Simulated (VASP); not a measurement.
ZnSe (zinc blende): the PBEsol highest Γ mode (no LO-TO splitting) against the volume, with the cell scaled uniformly; PBEsol's own equilibrium is at 22.361 Å³/atom. VASP (PAW), 400 eV cut-off, 10×10×10 Γ-centred mesh, Gaussian smearing of 0.010 eV, potentials Zn Se.  These are the first row's settings; the mesh is finer where the gap is small. Fit ln ω as a straight line in ln V.

```csv
V (Å³/atom),ln(ω/cm⁻¹)
20.348,5.5004
21.019,5.4534
21.69,5.3981
22.361,5.3494
23.031,5.2986
23.702,5.2471
```

Question: Fit the rows as the text says and predict the value at 19.677.

Answer: The slope is -1.67, a mode Grüneisen parameter of 1.67. The line misses the rows by up to 0.0038 and gives 5.5601 at 19.677. The run gave 5.5572, -0.0029 from the line.

Left out are failed runs and those whose mesh is unfit for this quantity.

The compound is ZnSe in the zinc blende structure.
